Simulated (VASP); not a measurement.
OSZICAR of a VASP run on Cd32Te31:

**OSZICAR**
```
       N       E                     dE             d eps       ncg     rms          rms(c)
DAV:   1    -0.147728586513E+03   -0.14773E+03   -0.12657E-05  1272   0.736E-03    0.568E-03
RMM:   2    -0.147728585692E+03    0.82165E-06   -0.23791E-06   966   0.270E-03    0.296E-03
RMM:   3    -0.147728585528E+03    0.16346E-06   -0.69244E-07   831   0.974E-04    0.221E-03
RMM:   4    -0.147728585511E+03    0.17411E-07   -0.11665E-07   544   0.476E-04
   1 F= -.14772859E+03 E0= -.14770931E+03  d E =-.385593E-01  mag=     3.0000
```

Problem. Which electronic solver shows in the log?

Solution. It is blocked Davidson (ALGO = Normal, or the opening steps of other solvers) and then RMM-DIIS (ALGO = Fast or VeryFast). The INCAR had ALGO = Fast.

Problem. How was spin treated?

Solution. Collinear spin (ISPIN = 2): the summary line carries one mag value, 3.00 μB in the cell.

Problem. Can the final energy be trusted as converged?

Solution. The calculation finished and met its thresholds. It stopped with EDIFF = 1E-6, NELM = 100 (PBE GGA, plane waves, VASP's PBE PAW potentials (set 64)). This is a single-point run: the atoms were held fixed, so only the electronic loop was converged, and it doesn't show that the geometry is relaxed. The cell is charged, with a uniform compensating background.  The supercell is sampled at Γ alone, which is coarse: total energies, pressure and levels can be off, energies of defects by several tenths of an eV.

The cell is a supercell with a defect, built from CdTe (zinc blende): vac_Te, charge +1. The total moment is imposed (NUPDOWN), so this need not be the lowest spin state.
